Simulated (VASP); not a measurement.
Here is the system:

```yaml
crystal:
  lattice:
    - [1.79435, -3.10791, 0.00000]
    - [1.79435, 3.10791, 0.00000]
    - [0.00000, 0.00000, 5.90745]
  atoms:
    - { symbol: Hf, position: [0.00000, 0.00000, 0.00000] }
    - { symbol: S, position: [0.33333, 0.66667, 0.24477] }
    - { symbol: S, position: [0.66667, 0.33333, 0.75523] }
```

All values below come from PBEsol GGA, VASP's PBE PAW potentials (set 64) (plane waves; VASP). Numerical set-up: 480 eV cut-off, 8×8×4 Γ-centred mesh, Gaussian smearing of 0.050 eV, potentials Hf_pv S.

Without a dispersion term in the relaxation, distances and binding between the weakly bound layers, chains or molecules are unreliable, and so is what depends on them.

Each relaxation starts from this cell; other phases were not tried.

### Question
The cell is relaxed at 1 GPa. What happens?

### Answer
The volume per atom goes from 21.96 to 21.13 Å³ (-3.8 %), and the cell becomes a = 3.571 Å, b = 3.571 Å, c = 5.742 Å, α = 90.00°, β = 90.00°, γ = 120.00°, space group P-3m1.

### Question
The cell is relaxed at 10 GPa. What happens?

### Answer
The volume per atom goes from 21.96 to 18.25 Å³ (-16.9 %), and the cell becomes a = b = 3.453 Å, c = 5.300 Å, α = β = 90.00°, γ = 120.00°, space group P-3m1.

Failed runs are left out, and for metals the shear rows, which the mesh's noise covers.

The compound is HfS2 in the 1T layered structure.
